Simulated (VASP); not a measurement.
Calculation: PBE GGA with D3 dispersion (Becke-Johnson damping), VASP's PBE PAW potentials (set 64) (plane waves; VASP).

VASP input:

### KPOINTS
```
Automatic mesh
0
Gamma
12 12 1
0 0 0
```

INCAR:
```
SYSTEM  =  BN, 4 layers
PREC  =  Normal; ENCUT  =  500; LREAL  =  .FALSE.
LASPH  =  .TRUE.; SYMPREC  =  1E-4
EDIFF  =  1E-6; NELM  =  100; NELMIN  =  4
ALGO  =  Normal
ISMEAR  =  0; SIGMA  =  0.05
GGA  =  PE; IVDW  =  12
LWAVE  =  .TRUE.; LCHARG  =  .FALSE.; LORBIT  =  11
LVHAR  =  .TRUE.
```

POSCAR:
```
BN, 4 layers
1
    2.5079991074     0.0000000000     0.0000000000
   -1.2539995537     2.1719913324    -0.0000000000
    0.0000000000     0.0000000000    25.9071818019
B N
4 4
Direct
  0.6666670000   0.3333330000   0.3078531270
  0.6666670000   0.3333330000   0.5640582250
  0.3333330000   0.6666670000   0.4359417750
  0.3333330000   0.6666670000   0.6921468730
  0.3333330000   0.6666670000   0.3077650054
  0.3333330000   0.6666670000   0.5640599823
  0.6666670000   0.3333330000   0.4359400177
  0.6666670000   0.3333330000   0.6922349946
```

POTCAR, in this order: B N (PBE.64 set). Program: vasp_std. Read from the step before: WAVECAR.

Q: What will the output report for the number of irreducible k-points (NKPTS), largest plane-wave count, number of space-group operations, FFT grid (NGX, NGY, NGZ)?

A: 
```json
{
  "number of irreducible k-points (NKPTS)": "19",
  "largest_plane_wave_count": "3632",
  "number_of_space_group_operations": "12",
  "FFT grid (NGX, NGY, NGZ)": "14 × 14 × 144"
}
```

The cell is a sheet with vacuum, built from BN (hex).
